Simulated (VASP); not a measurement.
Method: PBE GGA, VASP's PBE PAW potentials (set 64) (plane waves; VASP).

A VASP calculation is set up with these files.

POSCAR:
```
PbF2
1.0
  0.0000000000   3.0294000000   3.0294000000
  3.0294000000   0.0000000000   3.0294000000
  3.0294000000   3.0294000000   0.0000000000
Pb F
1 2
Direct
 -0.0115534429   0.0115534429   0.0280583614
  0.2500000000   0.2500000000   0.2500000000
  0.7500000000   0.7500000000   0.7500000000
```

**INCAR**
```
LMAXMIX  =  4   ! l cut-off of mixed one-centre charges
EDIFFG  =  -0.01
ISIF  =  2   ! forces and stress, cell fixed
IBRION  =  2   ! conjugate gradients
LREAL  =  .FALSE.   ! projection in real space or not
NELM  =  100
NSW  =  40   ! most ionic steps
SYSTEM  =  PbF2
ISMEAR  =  0   ! Gaussian
ALGO  =  Normal   ! blocked Davidson
LWAVE  =  .FALSE.
SIGMA  =  0.05
PREC  =  Accurate
LCHARG  =  .FALSE.
EDIFF  =  1E-6   ! SCF stop (eV)
ENCUT  =  520   ! plane-wave cut-off (eV)
LASPH  =  .TRUE.   ! aspherical one-centre terms
GGA  =  PE   ! PBE
```

File KPOINTS:
```
Regular mesh
0
gamma
 5 5 5
```

POTCAR, in this order: Pb_d F (PBE.64 set). Program: vasp_std.

**Question.** What will the output report for the number of irreducible k-points (NKPTS), number of bands (NBANDS), largest plane-wave count, number of space-group operations, FFT grid (NGX, NGY, NGZ)?

**Answer.** 
```
Quantity                                       Value
--------------------------------------  ------------
number of irreducible k-points (NKPTS)            39
number of bands (NBANDS)                          18
largest plane-wave count                        1504
number of space-group operations                   2
FFT grid (NGX, NGY, NGZ)                32 × 32 × 32
```

The compound is PbF2 in the fluorite structure, the β form. In the starting cell atoms are displaced from their ideal sites. This run relaxes the ions in a fixed cell. Symmetry was kept, so distortions that lower it aren't found.
